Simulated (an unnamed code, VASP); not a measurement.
# P (twisted blue phosphorene bilayer, 87.80 deg) in two plane-wave programs

Aim: how closely do two programs agree when they are given the same cell, functional and k mesh? The cell is taken from a series of runs on this material, whose earlier steps may have relaxed, scaled, displaced or heated it; both programs get it as it stands.

Method: plane waves, with VASP 6.6.1 beside it; PBE with D3(BJ), in the unnamed code.

## Step 1: Set-up

The cell holds 52 atoms: 52 P. Its edges and angles: a = 11.826 Å, b = 11.826 Å, c = 17.960 Å, α = 90.0°, β = 90.0°, γ = 120.0°. It derives from P (blue phosphorene). As first built, before any earlier steps moved the atoms or strained the cell (in the runner's words): blue phosphorene (a = 3.28 A) under blue phosphorene (a = 3.28 A), bilayer, commensurate cell of 13 unit cells a layer, twist 87.80 deg; facing atoms 3.48 A apart;; flat layers, displaced by a Gaussian of 0.01 A. Vacuum lies along c.

## Step 2: VASP: single point, PBE with D3(BJ)

A single point takes one fixed geometry, so differences don't come from the geometry; what else differs is listed under the comparison.

Lines of VASP's logs that name or quote its potential files are left out.

Contents of INCAR:

```
SYSTEM = P
PREC = Accurate
ENCUT = 400
EDIFF = 1E-06
NELM = 120
ISMEAR = 0
SIGMA = 0.025
LREAL = Auto
ALGO = Normal
GGA = PE
IVDW = 12
NBANDS = 168
LORBIT = 11
LWAVE = .FALSE.
LCHARG = .FALSE.
ISIF = 2
LASPH = .TRUE.
GGA_COMPAT = .FALSE.
EFERMI = MIDGAP
NCORE = 2
```

Contents of POSCAR:

```
P
1.0
   11.8262000000      0.0000000000      0.0000000000
   -5.9131000000     10.2417900000      0.0000000000
    0.0000000000      0.0000000000     17.9600000000
P
52
Direct
    0.1282000000      0.1787900000      0.4027300000
    0.1777000000      0.0506600000      0.3344200000
    0.2033900000      0.4853100000      0.4018600000
    0.2573700000      0.3590600000      0.3337900000
    0.2833900000      0.7962500000      0.4036400000
    0.3332800000      0.6657100000      0.3332500000
    0.3601800000      0.1019100000      0.4023900000
    0.4107800000      0.9743300000      0.3342100000
    0.4372300000      0.4112700000      0.4032700000
    0.4886500000      0.2827500000      0.3339700000
    0.5119700000      0.7170200000      0.4028400000
    0.5644100000      0.5903100000      0.3335400000
    0.5904500000      0.0273000000      0.4019800000
    0.6404800000      0.8959400000      0.3339000000
    0.6664700000      0.3337900000      0.4027300000
    0.7193500000      0.2052900000      0.3342900000
    0.7439600000      0.6408800000      0.4031100000
    0.7950500000      0.5127200000      0.3347200000
    0.8220000000      0.9504800000      0.4032300000
    0.8707600000      0.8200800000      0.3333600000
    0.8970100000      0.2559100000      0.4026700000
    0.9497400000      0.1290600000      0.3323900000
    0.9739600000      0.5632700000      0.4040800000
    0.0258400000      0.4366000000      0.3340400000
    0.0509700000      0.8725200000      0.4027900000
    0.1023500000      0.7438300000      0.3335900000
    0.2553900000      0.8971400000      0.6651700000
    0.2053700000      0.7182500000      0.5972600000
    0.3330700000      0.6669800000      0.6661400000
    0.2810600000      0.4863000000      0.5969800000
    0.5633800000      0.9749000000      0.6656700000
    0.5123500000      0.7942800000      0.5971800000
    0.1797400000      0.1277500000      0.6658500000
    0.1299300000      0.9496400000      0.5968400000
    0.4103500000      0.4358400000      0.6660700000
    0.3590300000      0.2575700000      0.5963500000
    0.6404600000      0.7446000000      0.6655100000
    0.5896500000      0.5646600000      0.5972500000
    0.8702700000      0.0506300000      0.6662500000
    0.8211300000      0.8719600000      0.5963600000
    0.4871300000      0.2048000000      0.6669700000
    0.4364300000      0.0252700000      0.5960600000
    0.7171000000      0.5129800000      0.6667700000
    0.6657000000      0.3334800000      0.5973700000
    0.9496900000      0.8209400000      0.6659800000
    0.8966500000      0.6385100000      0.5962300000
    0.7956600000      0.2826700000      0.6657300000
    0.7436500000      0.1027800000      0.5979800000
    0.0266900000      0.5909800000      0.6649600000
    0.9738700000      0.4102000000      0.5970400000
    0.1021400000      0.3598000000      0.6657700000
    0.0522500000      0.1799100000      0.5970400000
```

Contents of KPOINTS:

```
Automatic mesh
0
Gamma
1 1 1
0 0 0
```

The projector-augmented-wave data sets are P (PBE family, release 64).

On the command line:

```console
$ mpirun -np 8 vasp_gam
```

Numbers of over 12 decimals in the logs are rounded to 6 here.

The program printed:

```text
[banner, memory and clock lines left out]
running    8 mpi-ranks, on    1 nodes
[...]
LDA part: xc-table for (Slater+PW92), standard interpolation
 POSCAR, INCAR and KPOINTS ok, starting setup
[...]
entering main loop
       N       E                     dE             d eps       ncg     rms          rms(c)
DAV:   1     0.204956354941E+04    0.20496E+04   -0.90910E+04   336   0.104E+03
DAV:   2    -0.565855488504E+01   -0.20552E+04   -0.19835E+04   544   0.222E+02
DAV:   3    -0.269128693633E+03   -0.26347E+03   -0.26075E+03   408   0.864E+01
DAV:   4    -0.280635325989E+03   -0.11507E+02   -0.11422E+02   464   0.201E+01
[...]
DAV:  21    -0.278785820160E+03   -0.10350E-04   -0.33628E-07   232   0.994E-04    0.109E-03
DAV:  22    -0.278785823723E+03   -0.35627E-05   -0.15769E-07   224   0.617E-04    0.136E-03
DAV:  23    -0.278785823877E+03   -0.15437E-06   -0.22766E-08   216   0.326E-04
   1 F= -.29215572E+03 E0= -.29215572E+03  d E =0.000000E+00
```

From OUTCAR (step 2):

```text
 Edisp (eV)  -13.36990

  Total     -22.02850   -22.46279    -0.52549     0.03269    -0.76844     0.82952
  in kB     -16.22438   -16.54424    -0.38703     0.02408    -0.56597     0.61095
  external pressure =      -11.05 kB  Pullay stress =        0.00 kB

 POSITION                                       TOTAL-FORCE (eV/Angst)
 -----------------------------------------------------------------------------------
      0.45892      1.83113      7.23303        -0.076184      0.145714     -0.052540
      1.80196      0.51885      6.00618         0.287795      0.059784     -0.125462
     -0.46436      4.97044      7.21741         0.096877      0.159260      0.114152
      0.92055      3.67742      5.99487         0.050684     -0.102679      0.048530
     -1.35688      8.15503      7.24937        -0.000959     -0.159761     -0.272337
      0.00503      6.81806      5.98517        -0.137871      0.108267      0.199875
      3.65696      1.04374      7.22692        -0.236274      0.090236      0.056907
     -0.90334      9.97888      6.00241        -0.025823     -0.030298     -0.235873
      2.73889      4.21214      7.24273        -0.051939     -0.021079     -0.064266
      4.10694      2.89587      5.99810        -0.178483     -0.052154     -0.039868
      1.81485      7.34357      7.23501         0.074691     -0.056771     -0.028012
      3.18426      6.04583      5.99038         0.099811     -0.038568      0.080966
      6.82135      0.27960      7.21956         0.081557     -0.242021      0.204068
      2.27666      9.17603      5.99684         0.023430      0.169550      0.135054
[...]
-----------------------------------------------------------------------------------
    total drift:                                0.000225      0.001126     -0.002083

  FREE ENERGIE OF THE ION-ELECTRON SYSTEM (eV)
  ---------------------------------------------------
  free  energy   TOTEN  =      -292.1557215740 eV

  energy  without entropy=     -292.1557215740  energy(sigma->0) =     -292.15572157

[... 3 further parts left out ...]
[key lines of the parts left out:]
E-fermi :   0.4513
```

## Step 3: unnamed code: single point, PBE with D3(BJ)

The unnamed code runs on its default PAW (the set named soft_2) files.

The same cell, functional, mesh and smearing now go to the unnamed code, which takes its cutoff from its data sets.

Contents of input.yaml:

```yaml
crystal:
  lattice:
    - [11.8262, 0.0, 0.0]
    - [-5.9131, 10.24179, 0.0]
    - [0.0, 0.0, 17.96]
  atoms:
    - { symbol: P, position: [0.1282, 0.17879, 0.40273] }
    - { symbol: P, position: [0.1777, 0.05066, 0.33442] }
    - { symbol: P, position: [0.20339, 0.48531, 0.40186] }
    - { symbol: P, position: [0.25737, 0.35906, 0.33379] }
    - { symbol: P, position: [0.28339, 0.79625, 0.40364] }
    - { symbol: P, position: [0.33328, 0.66571, 0.33325] }
    - { symbol: P, position: [0.36018, 0.10191, 0.40239] }
    - { symbol: P, position: [0.41078, 0.97433, 0.33421] }
    - { symbol: P, position: [0.43723, 0.41127, 0.40327] }
    - { symbol: P, position: [0.48865, 0.28275, 0.33397] }
    - { symbol: P, position: [0.51197, 0.71702, 0.40284] }
    - { symbol: P, position: [0.56441, 0.59031, 0.33354] }
    - { symbol: P, position: [0.59045, 0.0273, 0.40198] }
    - { symbol: P, position: [0.64048, 0.89594, 0.3339] }
    - { symbol: P, position: [0.66647, 0.33379, 0.40273] }
    - { symbol: P, position: [0.71935, 0.20529, 0.33429] }
    - { symbol: P, position: [0.74396, 0.64088, 0.40311] }
    - { symbol: P, position: [0.79505, 0.51272, 0.33472] }
    - { symbol: P, position: [0.822, 0.95048, 0.40323] }
    - { symbol: P, position: [0.87076, 0.82008, 0.33336] }
    - { symbol: P, position: [0.89701, 0.25591, 0.40267] }
    - { symbol: P, position: [0.94974, 0.12906, 0.33239] }
    - { symbol: P, position: [0.97396, 0.56327, 0.40408] }
    - { symbol: P, position: [0.02584, 0.4366, 0.33404] }
    - { symbol: P, position: [0.05097, 0.87252, 0.40279] }
    - { symbol: P, position: [0.10235, 0.74383, 0.33359] }
    - { symbol: P, position: [0.25539, 0.89714, 0.66517] }
    - { symbol: P, position: [0.20537, 0.71825, 0.59726] }
    - { symbol: P, position: [0.33307, 0.66698, 0.66614] }
    - { symbol: P, position: [0.28106, 0.4863, 0.59698] }
    - { symbol: P, position: [0.56338, 0.9749, 0.66567] }
    - { symbol: P, position: [0.51235, 0.79428, 0.59718] }
    - { symbol: P, position: [0.17974, 0.12775, 0.66585] }
    - { symbol: P, position: [0.12993, 0.94964, 0.59684] }
    - { symbol: P, position: [0.41035, 0.43584, 0.66607] }
    - { symbol: P, position: [0.35903, 0.25757, 0.59635] }
    - { symbol: P, position: [0.64046, 0.7446, 0.66551] }
    - { symbol: P, position: [0.58965, 0.56466, 0.59725] }
    - { symbol: P, position: [0.87027, 0.05063, 0.66625] }
    - { symbol: P, position: [0.82113, 0.87196, 0.59636] }
    - { symbol: P, position: [0.48713, 0.2048, 0.66697] }
    - { symbol: P, position: [0.43643, 0.02527, 0.59606] }
    - { symbol: P, position: [0.7171, 0.51298, 0.66677] }
    - { symbol: P, position: [0.6657, 0.33348, 0.59737] }
    - { symbol: P, position: [0.94969, 0.82094, 0.66598] }
    - { symbol: P, position: [0.89665, 0.63851, 0.59623] }
    - { symbol: P, position: [0.79566, 0.28267, 0.66573] }
    - { symbol: P, position: [0.74365, 0.10278, 0.59798] }
    - { symbol: P, position: [0.02669, 0.59098, 0.66496] }
    - { symbol: P, position: [0.97387, 0.4102, 0.59704] }
    - { symbol: P, position: [0.10214, 0.3598, 0.66577] }
    - { symbol: P, position: [0.05225, 0.17991, 0.59704] }
kpoints:
  mp_grid: { grid: [1, 1, 1] }
hamiltonian:
  xc: pbe
  dispersion: d3bj
scf:
  occupations: { method: gaussian, width: 0.025 }
output:
  forces: true
  populations: true
  dos:
    method: { smearing: { sigma: 0.15 } }
    de: 0.1
    projected:
      site_lists:
        P: [P]
        layer_1: [0, 1, 2, 3, 4, 5, 6, 7, 8, 9, 10, 11, 12, 13, 14, 15, 16, 17, 18, 19, 20, 21, 22, 23, 24, 25]
        layer_2: [26, 27, 28, 29, 30, 31, 32, 33, 34, 35, 36, 37, 38, 39, 40, 41, 42, 43, 44, 45, 46, 47, 48, 49, 50, 51]
  eigenvalues: true
  write_density: true
  write_potential: true
  volumetric_format: npy
  elf: true
```

On the command line:

```console
$ dft run input.yaml --threads 4 --pin off --max-ram 8192MiB --backend cpu --events-out ev --progress --plain --runs-dir out
```

The program printed:

```text
Engine: dft, aarch64-unknown-linux-gnu
Pseudopotentials: kind: paw
Pseudopotential: P, paw, valence charge 5, recommended cutoff 420 eV (normal), P.paw
Functional definition: PBE
  parameter kappa = 0.804
  parameter beta = 0.066725
  exchange = pbe_x(kappa = kappa, mu = beta*pi^2/3)
  correlation = pbe_c(beta = beta)
Crystal: 52 atoms, lattice volume = 2175.341 Å³
Basis set: ecut = 420 eV, 42517 PW (Γ), exchange–correlation on 160×160×250 points (8 copies of the dense FFT grid, shifted against one another)
Bands: 182, of which v1, the nominal top of the filled ones, is band 130 counted from 1 (129 counted from 0)
Symmetry: 1 space group operations
Space group: P1 (ITA 1), of the structure as read, at distance tolerance 1.3e-4 Å
k-points: 1
Non-local potential: P, projectors of the file, l = 0: 2, l = 1: 2, l = 2: 2
PAW form: soft (Blöchl's): semilocal exchange-correlation on the pseudo side does not see the compensation charge
PAW one-centre angular grid: P, 110 points (default); XC on 64 Gauss nodes
Initial density: superposition of atomic densities (neutral atoms: chi_scale 0, normalization atom), corrected by the library's trained network
Initial wavefunctions: pseudopotential atomic-orbital guess
Functional: x = pbe(κ = 0.804, μ = 0.219515), c = pbe(β = 0.066725)
SCF iter   1: F=—  HF=-39307.547084 eV  |F-HF|=—  |Δ(HF+E_count)|=         —  Δρ=1.82e-3  dr2=3.70e-1  ethr=1.77e-3  ⟨swp⟩=9.0  Hψ=1067  notcnv=0  defer=10
preconditioner: auto → Resta (q_TF=auto, 1.915 Å⁻¹)  ε∞=3.1  [insulator: Δε(μ)=2.004 eV  Ē_g=8.814 eV  σ=0.025 eV  W_gap=1.00  n_scr=262 (ndim 8)  ℏωp=12.8 eV  f_vac=0.448  D(μ)=0.00/eV (n_scr^D=0)  ε∞_Penn≈3.1  vacuum switching on, ρ_ref=5.6e-3 e/Å³]
SCF iter   2: F=—  HF=-39307.507990 eV  |F-HF|=—  |Δ(HF+E_count)|=   3.91e-2  Δρ=1.32e-3  dr2=8.24e-2  ethr=1.42e-4  ⟨swp⟩=4.0  Hψ=390  notcnv=0  defer=39
SCF iter   3: F=—  HF=-39307.498287 eV  |F-HF|=—  |Δ(HF+E_count)|=   9.70e-3  Δρ=6.23e-4  dr2=1.85e-2  ethr=3.17e-5  ⟨swp⟩=2.0  Hψ=228  notcnv=0  defer=39
SCF iter   4: F=—  HF=-39307.497367 eV  |F-HF|=—  |Δ(HF+E_count)|=   9.20e-4  Δρ=2.15e-4  dr2=2.15e-3  ethr=7.11e-6  ⟨swp⟩=2.0  Hψ=195  notcnv=0  defer=39
SCF iter   5: F=—  HF=-39307.497493 eV  |F-HF|=—  |Δ(HF+E_count)|=   1.26e-4  Δρ=5.43e-5  dr2=2.74e-4  ethr=8.27e-7  ⟨swp⟩=2.0  Hψ=235  notcnv=0  defer=39
SCF iter   6: F=—  HF=-39307.497497 eV  |F-HF|=—  |Δ(HF+E_count)|=   4.92e-6  Δρ=1.95e-5  dr2=4.05e-5  ethr=1.05e-7  ⟨swp⟩=3.0  Hψ=345  notcnv=0  defer=39
SCF iter   7: F=—  HF=-39307.497612 eV  |F-HF|=—  |Δ(HF+E_count)|=   1.15e-4  Δρ=6.12e-6  dr2=1.54e-6  ethr=1.56e-8  ⟨swp⟩=2.0  Hψ=215  notcnv=0  defer=39
SCF iter   8: F=—  HF=-39307.497612 eV  |F-HF|=—  |Δ(HF+E_count)|=   1.97e-7  Δρ=2.63e-6  dr2=4.69e-7  ethr=5.92e-10  ⟨swp⟩=2.0  Hψ=272  notcnv=0  defer=39
SCF iter   9: F=-39307.497612 eV  HF=-39307.497613 eV  |F-HF|=3.22e-8  |Δ(HF+E_count)|=   4.87e-9  Δρ=7.59e-7  dr2=4.94e-8  ethr=3.85e-11  ⟨swp⟩=22.0  Hψ=1921  notcnv=0
SCF 1 converged in 9 iterations: F = -39307.497612 eV  dr2 = 4.94e-8
  greatest PAW one-centre occupation: 0.819 electrons in one spin orbital (limit 2), on the P atom at site 4 (counted from 0), in its partial waves of l = 0
WARN: The output density's exchange-correlation potential varies sharply where the density is thin. Do not read a vacuum level from v_tot or v_xc, or from such a field of the output density. On a cell that repeats whose density bears no net charge and no dipole along the vacuum's axis use v_es (v_loc + v_h of the components); under efield.dipole_correction with no amplitude use v_es + v_field, which holds any externa [...]
SCF converged after 9 iterations
Free energy (F): -39307.497612 eV
Harris-Foulkes:  -39307.497613 eV  (|F-HF|=3.22e-8)
Internal energy: -39307.497612 eV  (E = F + TS)
E sigma→0 (E₀):  -39307.497612 eV
Fermi energy:    0.922684 eV
--- Per-component energies (eV) ---
  E_band       = -1493.951667
  E_kinetic    = 3606.143688
  E_local      = -45161.053745  (includes V_loc(G=0)·N_el)
  E_nonlocal   = 1764.337443
  E_hartree    = 20904.545049
  E_xc         = -3169.007936
  E_vxc        = -3121.085612  (∫ρ·V_xc dr)
  E_paw        = -29604.844367  (= ΣΔE_a)
  E_vpaw       = -391.419543  (= ΣTr[D̂ρ^β])
  E_aug_tail   = 0.000170  (compensation charges beyond the density's cutoff)
  E_ewald      = 12365.753716
  E_disp       = -13.371632  (pairwise vdW)
  E_smearing   = -0.000000  (= −TS)
  E_closure    = -0.000000  (closes the sum)
  Σ components = -39307.497612   (vs F -39307.497612, Δ=0.00e0)
--- Forces (eV/Å), atoms counted from 1 ---
  atom   1  P     -0.07833523     0.14768002     0.03493283
  atom   2  P      0.29039268     0.06066030    -0.21139549
  atom   3  P      0.09809866     0.16012382     0.20272310
  atom   4  P      0.05251861    -0.10414816    -0.03643985
  atom   5  P     -0.00092716    -0.16105070    -0.18671314
  atom   6  P     -0.13970924     0.10778593     0.11514913
  atom   7  P     -0.23846910     0.09096300     0.14186185
  atom   8  P     -0.02585141    -0.03168457    -0.32346556
  atom   9  P     -0.05196319    -0.02098484     0.02362239
  atom  10  P     -0.18097785    -0.05237308    -0.12638210
  atom  11  P      0.07423305    -0.05693723     0.05928797
  atom  12  P      0.10113596    -0.03785380    -0.00518643
  atom  13  P      0.08315152    -0.24371399     0.29099154
  atom  14  P      0.02357039     0.16990689     0.05113932
  atom  15  P      0.13985278    -0.10400483     0.07319293
  atom  16  P     -0.16260015     0.11959963    -0.30233710
  atom  17  P     -0.12419282     0.09269611     0.05849259
  atom  18  P      0.07681121     0.07623795    -0.17209098
  atom  19  P     -0.06659892    -0.05944685    -0.21594540
  atom  20  P      0.03647217     0.06551875     0.10876027
  atom  21  P      0.24167254     0.04777337     0.10838362
  atom  22  P     -0.05175248    -0.03451864     0.12821166
  atom  23  P      0.08316641     0.17427066    -0.02591257
  atom  24  P     -0.18619147    -0.13272672    -0.18038819
[...]
atom  45  P      0.00907444    -0.15322761    -0.16317854
  atom  46  P     -0.16497218     0.27484035     0.06023687
  atom  47  P     -0.11634677     0.02235901     0.20872720
  atom  48  P     -0.03136704    -0.01995890    -0.33133115
  atom  49  P     -0.08700485    -0.18150821     0.30347071
  atom  50  P      0.07262721     0.07533851    -0.27318708
  atom  51  P      0.07323990    -0.12668141     0.13849094
  atom  52  P     -0.24325801    -0.08755608     0.07121331
  max |Σ_I F_I| component: 8.38e-7 eV/Å
--- Band table (eV) ---
  k-point 0: bands = [... 126 lower, -0.1353, -0.1259, -0.1172, -0.0838, 1.9292, 1.9585, 1.9752, 1.9860, ... 48 higher]
--- Löwdin populations: 52 sites ---
  site symbol       q [e]
     0      P      4.9179
     1      P      4.9158
     2      P      4.9182
     3      P      4.9157
     4      P      4.9212
     5      P      4.9150
     6      P      4.9256
     7      P      4.9157
     8      P      4.9221
     9      P      4.9131
    10      P      4.9172
    11      P      4.9182
    12      P      4.9229
    13      P      4.9169
    14      P      4.9166
    15      P      4.9132
    16      P      4.9224
    17      P      4.9119
    18      P      4.9198
    19      P      4.9167
    20      P      4.9203
    21      P      4.9151
    22      P      4.9218
    23      P      4.9170
[...]
44      P      4.9188
    45      P      4.9226
    46      P      4.9151
    47      P      4.9208
    48      P      4.9171
    49      P      4.9216
    50      P      4.9125
    51      P      4.9229
  spilling = 0.016423 (of n_electrons = 260.000000)
```

The job ended after 13 s (4 threads of Arm Neoverse V2, shared host; peak memory 1.6 GiB).

The column dr2 measures how far the density is from self-consistency, as an energy; F and HF (Harris–Foulkes) agree once it is small.

## Step 4: Side by side

Known differences besides the potentials themselves: the cutoff is 420 eV in the unnamed code and 400 eV in VASP (PREC = Accurate, projectors in real space). Total energies have different zeros and are not compared.

The two programs side by side:

| quantity | unnamed code | VASP | difference |
| --- | --- | --- | --- |
| gap on the k mesh (eV) | 2.013 | 2.050 | -0.037 |

Forces on 10 of the 52 atoms, those with the largest forces and the largest differences (eV/Å; atoms numbered as in POSCAR):

| atom | unnamed code x, y, z | VASP x, y, z |
| --- | --- | --- |
| P2 | 0.290, 0.061, -0.211 | 0.288, 0.060, -0.125 |
| P3 | 0.098, 0.160, 0.203 | 0.097, 0.159, 0.114 |
| P13 | 0.083, -0.244, 0.291 | 0.082, -0.242, 0.204 |
| P15 | 0.140, -0.104, 0.073 | 0.138, -0.102, -0.016 |
| P16 | -0.163, 0.120, -0.302 | -0.161, 0.118, -0.215 |
| P28 | 0.006, -0.048, -0.287 | 0.005, -0.048, -0.198 |
| P41 | -0.125, -0.091, -0.248 | -0.123, -0.089, -0.333 |
| P46 | -0.165, 0.275, 0.060 | -0.163, 0.274, 0.146 |
| P48 | -0.031, -0.020, -0.331 | -0.031, -0.020, -0.244 |
| P49 | -0.087, -0.182, 0.303 | -0.087, -0.181, 0.216 |

The forces differ by 50 meV/Å r.m.s., which is 37.6 % of the r.m.s. force of 0.133 eV/Å (both taken over all components). A gap on the mesh is an upper bound, since the band edges may lie between its points. Where the cell holds vacuum, a pressure given here is an average over it and none of the material.

## Step 5: Results

```
r.m.s. force difference (single point, PBE with D3(BJ)) : 50 meV/Å
```

The r.m.s. force difference is 50 meV/Å (single point, PBE with D3(BJ)), beyond the 12 meV/Å picked in this series as the mark of a large difference. What causes the difference of the single point, PBE with D3(BJ) pair stays open here. Such differences can come from data sets, numerical settings and the points named under the comparisons, not from the functional's error against experiment.

[Lines on the potential files, build, host, timing and source positions are cut from VASP's logs without a mark.]

[Logs are printed without paths, hosts, clocks, repeated set-up lines and the standing remarks that a program may print on its own settings, such as how far it seeks lower states.]

[Hosts, paths, dates, database ids (printed as entryN), source tags and the programs' standing remarks are cut or masked in the printed files.]

[VASP runs that did not converge can be left out without a line of their own.]
